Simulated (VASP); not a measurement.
# From one sheet to two: 1T-PtSe2 monolayer

What are the lattice, gap and band positions of 1T-PtSe2 monolayer, and what does a second sheet change?

Calculated with VASP 6.6.1; PBE with D3(BJ); plane waves and PAW (Pt, Se), in the first sound run; inputs show where later runs differ.

**1. The starting structure**

The cell holds 3 atoms: 1 Pt and 2 Se. Cell: a = 3.750 Å, b = 3.750 Å, c = 22.000 Å, α = 90.0°, β = 90.0°, γ = 120.0°. Vacuum lies along c.

Structure file:

```cif
data_structure
_symmetry_space_group_name_H-M 'P 1'
_symmetry_Int_Tables_number 1
_cell_length_a 3.7500
_cell_length_b 3.7500
_cell_length_c 22.0000
_cell_angle_alpha 90.000
_cell_angle_beta 90.000
_cell_angle_gamma 120.000
_cell_volume 267.93
loop_
_atom_site_label
_atom_site_type_symbol
_atom_site_fract_x
_atom_site_fract_y
_atom_site_fract_z
_atom_site_occupancy
Pt1 Pt 0.00000 0.00000 0.50000 1
Se2 Se 0.33333 0.66667 0.44091 1
Se3 Se 0.66667 0.33333 0.55909 1
```

**2. Relaxing the monolayer**

The sheet's cell relaxes in its plane with the atoms, while the vacuum is kept.

Contents of INCAR:

```
SYSTEM = PtSe2
PREC = Normal
ENCUT = 350
EDIFF = 1E-06
NELM = 120
ISMEAR = 0
SIGMA = 0.03
LREAL = .FALSE.
ALGO = Normal
GGA = PE
IVDW = 12
NBANDS = 17
LASPH = .TRUE.
LORBIT = 11
LWAVE = .FALSE.
LCHARG = .FALSE.
KPAR = 4
IBRION = 2
NSW = 50
ISIF = 3
EDIFFG = -0.015
POTIM = 0.4
IDIPOL = 3
LDIPOL = .TRUE.
DIPOL = 0.5 0.5 0.5
LATTICE_CONSTRAINTS = .TRUE. .TRUE. .FALSE.
```

Contents of POSCAR:

```
PtSe2
1.0
    3.7500000000      0.0000000000      0.0000000000
   -1.8750000000      3.2475952642      0.0000000000
    0.0000000000      0.0000000000     22.0000000000
Pt Se
1 2
Direct
    0.0000000000      0.0000000000      0.5000000000
    0.3333333333      0.6666666667      0.4409090909
    0.6666666667      0.3333333333      0.5590909091
```

Contents of KPOINTS:

```
Automatic mesh
0
Gamma
9 9 1
0 0 0
```

Potentials, in the order of the species: Pt and Se (PBE family, release 64).

Launch:

```console
$ mpirun -np 4 vasp_std
```

What it wrote:

```text
[banner, memory and clock lines left out]
running    4 mpi-ranks, on    1 nodes
 distrk:  each k-point on    1 cores,    4 groups
 distr:  one band on    1 cores,    1 groups

 POSCAR found type information on POSCAR PtSe
 POSCAR found :  2 types and       3 ions
 LDA part: xc-table for (Slater+PW92), standard interpolation
 POSCAR, INCAR and KPOINTS ok, starting setup
 FFT: planning ... GRIDC
 FFT: planning ... GRID_SOFT
 FFT: planning ... GRID
 WAVECAR not read
 entering main loop
       N       E                     dE             d eps       ncg     rms          rms(c)
DAV:   1     0.147447829106E+03    0.14745E+03   -0.59745E+03   408   0.689E+02
DAV:   2    -0.771954100728E+00   -0.14822E+03   -0.14257E+03   635   0.151E+02
DAV:   3    -0.149371940563E+02   -0.14165E+02   -0.14096E+02   482   0.600E+01
DAV:   4    -0.151446554712E+02   -0.20746E+00   -0.20728E+00   557   0.835E+00
DAV:   5    -0.151476505265E+02   -0.29951E-02   -0.29946E-02   527   0.942E-01    0.120E+01
DAV:   6    -0.145072844186E+02    0.64037E+00   -0.49222E+00   449   0.201E+01    0.677E+00
DAV:   7    -0.143415301267E+02    0.16575E+00   -0.13731E+00   450   0.112E+01    0.313E+00
DAV:   8    -0.142979368282E+02    0.43593E-01   -0.10195E-01   522   0.301E+00    0.713E-01
DAV:   9    -0.142944505866E+02    0.34862E-02   -0.24975E-02   546   0.132E+00    0.202E-01
DAV:  10    -0.142946301277E+02   -0.17954E-03   -0.14250E-03   540   0.253E-01    0.163E-01
DAV:  11    -0.142948456664E+02   -0.21554E-03   -0.24644E-04   527   0.143E-01    0.980E-02
DAV:  12    -0.142947705199E+02    0.75146E-04   -0.37640E-04   528   0.178E-01    0.468E-02
DAV:  13    -0.142947670677E+02    0.34522E-05   -0.24587E-05   451   0.292E-02    0.251E-02
DAV:  14    -0.142948037254E+02   -0.36658E-04   -0.84047E-05   437   0.388E-02    0.325E-02
DAV:  15    -0.142948177924E+02   -0.14067E-04   -0.68867E-06   517   0.158E-02    0.161E-02
DAV:  16    -0.142948522147E+02   -0.34422E-04   -0.32358E-06   413   0.683E-03    0.158E-02
DAV:  17    -0.142948697448E+02   -0.17530E-04   -0.26983E-06   425   0.111E-02    0.568E-03
DAV:  18    -0.142948878268E+02   -0.18082E-04   -0.28236E-06   436   0.846E-03    0.356E-03
DAV:  19    -0.142948907258E+02   -0.28990E-05   -0.12718E-07   437   0.201E-03    0.335E-03
DAV:  20    -0.142948933436E+02   -0.26178E-05   -0.30681E-07   405   0.258E-03    0.579E-04
DAV:  21    -0.142948941104E+02   -0.76680E-06   -0.34602E-08   424   0.105E-03
   1 F= -.15173647E+02 E0= -.15173647E+02  d E =-.151736E+02
 curvature:   0.00 expect dE= 0.000E+00 dE for cont linesearch  0.000E+00
 trial: gam= 0.00000 g(F)=  0.350E-05 g(S)=  0.197E-01 ort = 0.000E+00 (trialstep = 0.100E+01)
 search vector abs. value=  0.197E-01
 bond charge predicted
       N       E                     dE             d eps       ncg     rms          rms(c)
DAV:   1    -0.143487911802E+02   -0.53898E-01   -0.18139E+00   427   0.103E+01    0.173E+00
DAV:   2    -0.142917474203E+02    0.57044E-01   -0.22772E-01   501   0.460E+00    0.812E-01
DAV:   3    -0.142808860836E+02    0.10861E-01   -0.23094E-02   472   0.140E+00    0.364E-01
DAV:   4    -0.142783748269E+02    0.25113E-02   -0.11884E-02   501   0.643E-01    0.165E-01
DAV:   5    -0.142784366152E+02   -0.61788E-04   -0.42882E-04   455   0.173E-01    0.999E-02
DAV:   6    -0.142784530496E+02   -0.16434E-04   -0.22771E-04   493   0.123E-01    0.176E-02
DAV:   7    -0.142784528754E+02    0.17422E-06   -0.13150E-05   530   0.328E-02    0.489E-03
DAV:   8    -0.142784541000E+02   -0.12246E-05   -0.22430E-06   405   0.880E-03    0.140E-03
DAV:   9    -0.142784545341E+02   -0.43413E-06   -0.31785E-07   427   0.329E-03
   2 F= -.15178120E+02 E0= -.15178120E+02  d E =-.447319E-02
[...]
3 F= -.15180115E+02 E0= -.15180115E+02  d E =-.646792E-02
[...]
4 F= -.15182223E+02 E0= -.15182223E+02  d E =-.210798E-02
 ZBRENT: can't locate minimum, use default step
 trial-energy change:   -0.002108  1 .order   -0.002112   -0.002404   -0.001821
 step:   3.7176(harm=  3.8308)  dis= 0.02648  next Energy=   -15.185562 (dE=-0.545E-02)
 bond charge predicted
       N       E                     dE             d eps       ncg     rms          rms(c)
DAV:   1    -0.142940664317E+02   -0.55585E-02   -0.77776E-01   413   0.542E+00    0.599E-01
DAV:   2    -0.142882706549E+02    0.57958E-02   -0.52231E-02   494   0.187E+00    0.244E-01
DAV:   3    -0.142870567998E+02    0.12139E-02   -0.29105E-03   465   0.456E-01    0.116E-01
DAV:   4    -0.142867502177E+02    0.30658E-03   -0.19464E-03   503   0.263E-01    0.655E-02
DAV:   5    -0.142867594725E+02   -0.92548E-05   -0.32714E-05   512   0.373E-02    0.421E-02
DAV:   6    -0.142867629803E+02   -0.35078E-05   -0.23067E-05   506   0.273E-02    0.402E-03
DAV:   7    -0.142867624481E+02    0.53221E-06   -0.13972E-06   436   0.701E-03
   5 F= -.15184965E+02 E0= -.15184965E+02  d E =-.484967E-02
 curvature:  -2.18 expect dE=-0.135E-05 dE for cont linesearch -0.897E-06
 trial: gam=-0.01469 g(F)=  0.570E-06 g(S)=  0.475E-07 ort = 0.348E-04 (trialstep = 0.149E+01)
 search vector abs. value=  0.231E-06
 reached required accuracy - stopping structural energy minimisation
```

Wall time 49 s (4 MPI ranks of AMD EPYC 7R43, shared host); peak memory 0.73 GiB; 3.2 min of CPU time.

Lines that name or quote the potential files are left out of all logs, and their timing lines are given in words.

OUTCAR, selected parts (step 2):

```text
ion  position               nearest neighbor table
   1  0.000  0.000  0.500-   2 2.53   3 2.53   3 2.53   2 2.53   3 2.53   2 2.53
   2  0.333  0.667  0.441-   1 2.53   1 2.53   1 2.53
   3  0.667  0.333  0.559-   1 2.53   1 2.53   1 2.53

  LATTYP: Found a hexagonal cell.
 ALAT       =     3.7500000000
 C/A-ratio  =     5.8666666667

 Subroutine GETGRP returns: Found 12 space group operations
 (whereof 12 operations were pure point group operations)

The static configuration has the point symmetry D_3d.

 Found     12 irreducible k-points:

   k-points           NKPTS =     12   k-points in BZ     NKDIM =     12   number of bands    NBANDS=     17

   dimension x,y,z NGX =    18 NGY =   18 NGZ =  108
   dimension x,y,z NGXF=    36 NGYF=   36 NGZF=  216

   ENCUT  =  350.0 eV  25.72 Ry    5.07 a.u.   5.72  5.72 33.56*2*pi/ulx,y,z

   NELECT =      22.0000    total number of electrons

 k-points in reciprocal lattice and weights: Automatic mesh
   0.00000000  0.00000000  0.00000000       0.012
   0.11111111 -0.00000000  0.00000000       0.074
   0.22222222 -0.00000000  0.00000000       0.074
   0.33333333  0.00000000  0.00000000       0.074
   0.44444444 -0.00000000  0.00000000       0.074
   0.11111111  0.11111111  0.00000000       0.074
   0.22222222  0.11111111  0.00000000       0.148
   0.33333333  0.11111111  0.00000000       0.148
   0.44444444  0.11111111  0.00000000       0.074
   0.22222222  0.22222222  0.00000000       0.074
   0.33333333  0.22222222  0.00000000       0.148
   0.33333333  0.33333333  0.00000000       0.025

 Edisp (eV)   -0.89371

 dipolmoment           0.000000      0.000000      0.000000 electrons x Angstroem

 average (electrostatic) potential at core
       1 -77.2213       2 -61.1664       3 -61.1664

 E-fermi :  -2.9356

 k-point     1 :       0.0000    0.0000    0.0000
  band No.  band energies     occupation
    ...
      7      -5.9556      2.00000
      8      -4.3844      2.00000
      9      -3.7556      2.00000
     10      -3.0651      2.00000
     11      -3.0651      2.00000
     12      -0.1071      0.00000
     13      -0.1071      0.00000
     14       1.4306      0.00000
     15       2.1264      0.00000
     16       2.5209      0.00000
    ...

 k-point     2 :       0.1111   -0.0000    0.0000
  band No.  band energies     occupation
    ...
      7      -6.0457      2.00000
      8      -4.7728      2.00000
      9      -3.5361      2.00000
     10      -3.1703      2.00000
     11      -3.0690      2.00000
     12      -0.8962      0.00000
     13      -0.2927      0.00000
     14       1.8506      0.00000
     15       2.3284      0.00000
     16       2.8778      0.00000
    ...

 k-point     3 :       0.2222   -0.0000    0.0000
  band No.  band energies     occupation
    ...
      7      -6.1658      2.00000
      8      -5.2697      2.00000
      9      -3.5035      2.00000
     10      -3.3286      2.00000
     11      -3.2933      2.00000
     12      -1.7168      0.00000
     13      -0.5103      0.00000
     14       2.5512      0.00000
     15       2.7086      0.00000
     16       3.0067      0.00000
    ...

 Edisp (eV)   -0.89820

  Total       0.00136     0.00136    -0.07159    -0.00000     0.00000    -0.00000
  in kB       0.00833     0.00833    -0.43907    -0.00000     0.00000    -0.00000
  external pressure =       -0.14 kB  Pullay stress =        0.00 kB

  energy-cutoff  :      350.00
  volume of cell :      261.23
      direct lattice vectors                 reciprocal lattice vectors
     3.702836918  0.000000000  0.000000000     0.270063203  0.155921063  0.000000000
    -1.851418459  3.206750837  0.000000000    -0.000000000  0.311842126  0.000000000
     0.000000000  0.000000000 22.000000000     0.000000000  0.000000000  0.045454545

 POSITION                                       TOTAL-FORCE (eV/Angst)
 -----------------------------------------------------------------------------------
     -0.00000      0.00000     11.00000         0.000000      0.000000      0.000000
     -0.00000      2.13783      9.67335        -0.000000      0.000000     -0.002718
      1.85142      1.06892     12.32665        -0.000000     -0.000000      0.002718
 -----------------------------------------------------------------------------------
    total drift:                                0.000000     -0.000000      0.000000

  FREE ENERGIE OF THE ION-ELECTRON SYSTEM (eV)
  ---------------------------------------------------
  free  energy   TOTEN  =       -15.1849645867 eV

  energy  without entropy=      -15.1849645867  energy(sigma->0) =      -15.18496459

 reached required accuracy - stopping structural energy minimisation

 vacuum level on the upper side and lower side of the slab         2.537         2.537

 total charge
# of ion       s       p       d       tot
------------------------------------------
    1        0.677   0.701   7.996   9.374
    2        1.477   2.250   0.057   3.784
    3        1.477   2.250   0.057   3.784
--------------------------------------------------
tot          3.631   5.201   8.109  16.942

[... 3 further parts left out ...]
```

The gap is read on the k-mesh alone, so it is an upper bound where the band edges lie off the mesh. The run keeps the 12 symmetry operations of its start, so it cannot find a distortion of lower symmetry.

Step by step:

```csv
step,energy less that of the first step (eV),largest force (eV/Å),pressure (GPa),volume (Å³)
1,0.0000,0.0067,-0.36,267.93
2,-0.0045,0.2855,0.34,261.92
3,-0.0065,0.1836,0.08,264.03
4,-0.0086,0.1382,0.06,263.33
5,-0.0113,0.0027,-0.01,261.23
```

```csv
cell as run,before,after,change
a (Å),3.750,3.703,-1.3 %
b (Å),3.750,3.703,-1.3 %
```

The atoms that moved most (Å, along periodic axes as changes of fractional coordinates times the final cell, across vacuum about the mean position):

```csv
atom,dx,dy,dz,length
Se2,0.000,0.000,-0.027,0.027
Se3,0.000,0.000,0.027,0.027
```

The relaxed structure:

```xyz
3
Lattice="3.7028 0.0000 0.0000 -1.8514 3.2068 0.0000 0.0000 0.0000 22.0000" Properties=species:S:1:pos:R:3
Pt    0.0000    0.0000   11.0000
Se    0.0000    2.1378    9.6734
Se    1.8514    1.0689   12.3266
```

Numbers from this step:

- electronic cycles: 50
- electrons: 22
- free energy (TOTEN): -15.18 eV
- Fermi energy: -2.936 eV
- metallic: no
- dipole moment: 0, 0, 0 e·Å
- gap on the k-mesh: 1.348 eV
- least direct gap on the k-mesh: 1.576 eV

The run ended after 5 ionic steps, 0.011 eV below its first step, once forces and stress met EDIFFG = -0.015.

**3. A second relaxation**

The plane waves were chosen for the start cell, so the relaxation is repeated from its end.

INCAR: that of step 2 with these lines changed.

```diff
@@ -18,3 +18,3 @@
 IBRION = 2
-NSW = 50
+NSW = 30
 ISIF = 3
```

Contents of POSCAR:

```
PtSe2
1.0
    3.7028369179      0.0000000000      0.0000000000
   -1.8514184590      3.2067508370      0.0000000000
    0.0000000000      0.0000000000     22.0000000000
Pt Se
1 2
Direct
    0.0000000000      0.0000000000      0.5000000000
    0.3333333333      0.6666666667      0.4396979050
    0.6666666667      0.3333333333      0.5603020950
```

KPOINTS is that of step 2.

Launch:

```console
$ mpirun -np 4 vasp_std
```

What it wrote:

```text
[... set-up lines as in an earlier step ...]
 entering main loop
       N       E                     dE             d eps       ncg     rms          rms(c)
DAV:   1     0.146643210774E+03    0.14664E+03   -0.60846E+03   408   0.693E+02
DAV:   2    -0.638724003770E+00   -0.14728E+03   -0.14049E+03   607   0.155E+02
DAV:   3    -0.149097045410E+02   -0.14271E+02   -0.14186E+02   517   0.597E+01
DAV:   4    -0.151311500109E+02   -0.22145E+00   -0.22100E+00   549   0.845E+00
DAV:   5    -0.151345805254E+02   -0.34305E-02   -0.34291E-02   534   0.979E-01    0.124E+01
DAV:   6    -0.144852104341E+02    0.64937E+00   -0.47510E+00   446   0.198E+01    0.686E+00
DAV:   7    -0.143355406918E+02    0.14967E+00   -0.13499E+00   457   0.112E+01    0.318E+00
DAV:   8    -0.142869792594E+02    0.48561E-01   -0.10432E-01   505   0.319E+00    0.701E-01
DAV:   9    -0.142841499540E+02    0.28293E-02   -0.26192E-02   562   0.133E+00    0.205E-01
DAV:  10    -0.142842934440E+02   -0.14349E-03   -0.13043E-03   498   0.244E-01    0.185E-01
DAV:  11    -0.142845707848E+02   -0.27734E-03   -0.31860E-04   518   0.161E-01    0.152E-01
DAV:  12    -0.142844982804E+02    0.72504E-04   -0.78211E-04   509   0.249E-01    0.124E-01
DAV:  13    -0.142844419401E+02    0.56340E-04   -0.69808E-05   499   0.516E-02    0.751E-02
DAV:  14    -0.142844243662E+02    0.17574E-04   -0.28365E-05   483   0.251E-02    0.396E-02
DAV:  15    -0.142844432369E+02   -0.18871E-04   -0.32572E-05   431   0.308E-02    0.908E-03
DAV:  16    -0.142844872777E+02   -0.44041E-04   -0.41509E-05   454   0.313E-02    0.285E-02
DAV:  17    -0.142845184067E+02   -0.31129E-04   -0.20369E-06   424   0.596E-03    0.248E-02
DAV:  18    -0.142845370033E+02   -0.18597E-04   -0.17146E-05   508   0.199E-02    0.624E-03
DAV:  19    -0.142845433515E+02   -0.63483E-05   -0.47435E-07   425   0.377E-03    0.247E-03
DAV:  20    -0.142845483270E+02   -0.49755E-05   -0.21814E-07   420   0.243E-03    0.910E-04
DAV:  21    -0.142845517661E+02   -0.34390E-05   -0.94676E-08   398   0.121E-03    0.737E-04
DAV:  22    -0.142845523923E+02   -0.62623E-06   -0.37836E-08   433   0.877E-04
   1 F= -.15182755E+02 E0= -.15182755E+02  d E =-.151828E+02
 curvature:   0.00 expect dE= 0.000E+00 dE for cont linesearch  0.000E+00
 trial: gam= 0.00000 g(F)=  0.478E-06 g(S)=  0.161E-05 ort = 0.000E+00 (trialstep = 0.100E+01)
 search vector abs. value=  0.209E-05
 reached required accuracy - stopping structural energy minimisation
```

It took 19 s on 4 MPI ranks; peak memory 0.7 GiB; 73 s of CPU time.

OUTCAR, selected parts (step 3):

```text
  LATTYP: Found a hexagonal cell.
 ALAT       =     3.7028369179
 C/A-ratio  =     5.9413904765

The static configuration has the point symmetry D_3d.

 Found     12 irreducible k-points:

   ENCUT  =  350.0 eV  25.72 Ry    5.07 a.u.   5.65  5.65 33.56*2*pi/ulx,y,z

   NELECT =      22.0000    total number of electrons

 E-fermi :  -2.9296

 k-point     1 :       0.0000    0.0000    0.0000
  band No.  band energies     occupation
    ...
      7      -5.9512      2.00000
      8      -4.3802      2.00000
      9      -3.7515      2.00000
     10      -3.0607      2.00000
     11      -3.0607      2.00000
     12      -0.1028      0.00000
     13      -0.1028      0.00000
     14       1.4411      0.00000
     15       2.1483      0.00000
     16       2.5306      0.00000
    ...

 k-point     2 :       0.1111   -0.0000    0.0000
  band No.  band energies     occupation
    ...
      7      -6.0413      2.00000
      8      -4.7685      2.00000
      9      -3.5321      2.00000
     10      -3.1660      2.00000
     11      -3.0646      2.00000
     12      -0.8919      0.00000
     13      -0.2883      0.00000
     14       1.8645      0.00000
     15       2.3537      0.00000
     16       2.8572      0.00000
    ...

 Edisp (eV)   -0.89820

  Total      -0.00791    -0.00791    -0.08350     0.00000     0.00000    -0.00000
  in kB      -0.04851    -0.04851    -0.51209     0.00000     0.00000    -0.00000
  external pressure =       -0.20 kB  Pullay stress =        0.00 kB

  energy-cutoff  :      350.00
  volume of cell :      261.23
      direct lattice vectors                 reciprocal lattice vectors
     3.702836918  0.000000000  0.000000000     0.270063203  0.155921063  0.000000000
    -1.851418459  3.206750837  0.000000000     0.000000000  0.311842126  0.000000000
     0.000000000  0.000000000 22.000000000     0.000000000  0.000000000  0.045454545

 POSITION                                       TOTAL-FORCE (eV/Angst)
 -----------------------------------------------------------------------------------
      0.00000      0.00000     11.00000         0.000000      0.000000      0.000000
     -0.00000      2.13783      9.67335         0.000000     -0.000000     -0.002490
      1.85142      1.06892     12.32665        -0.000000      0.000000      0.002490
 -----------------------------------------------------------------------------------
    total drift:                               -0.000000      0.000000     -0.000000

  FREE ENERGIE OF THE ION-ELECTRON SYSTEM (eV)
  ---------------------------------------------------
  free  energy   TOTEN  =       -15.1827545311 eV

  energy  without entropy=      -15.1827545311  energy(sigma->0) =      -15.18275453

 vacuum level on the upper side and lower side of the slab         2.486         2.486

 total charge
# of ion       s       p       d       tot
------------------------------------------
    1        0.677   0.701   7.996   9.374
    2        1.477   2.250   0.057   3.783
    3        1.477   2.250   0.057   3.783
--------------------------------------------------
tot          3.631   5.201   8.109  16.941

[... 5 parts as in an earlier step ...]

[... 7 further parts left out ...]
```

CONTCAR:

```
PtSe2
   1.00000000000000
     3.7028369179000000    0.0000000000000000    0.0000000000000000
    -1.8514184590000000    3.2067508370000000    0.0000000000000000
     0.0000000000000000    0.0000000000000000   22.0000000000000000
  Pt              Se
     1     2
Direct
     0.0000000000000000    0.0000000000000000    0.5000000000000000
     0.3333333332999970    0.6666666667000030    0.4396979050000027
     0.6666666667000030    0.3333333332999970    0.5603020949999973
```

Little changed from the start: no atom moved by 0.005 Å and no cell edge by 0.1 %.

This step gave:

* electronic cycles: 22
* Fermi energy: -2.930 eV

The start already met the threshold, so nothing moved.

(Part 1 of 8 ends here.)

[Lines on the potential files, build, host, timing and source positions are cut from VASP's logs without a mark.]

[Logs are printed without paths, hosts, clocks, repeated set-up lines and the standing remarks that a program may print on its own settings, such as how far it seeks lower states.]

[Hosts, paths, dates, database ids (printed as entryN), source tags and the programs' standing remarks are cut or masked in the printed files.]

[Runs that stopped without an error message from VASP are left out.]

[In band tables of VASP the shares of atoms and orbitals are scaled to a sum of 1 inside the atoms' spheres.]
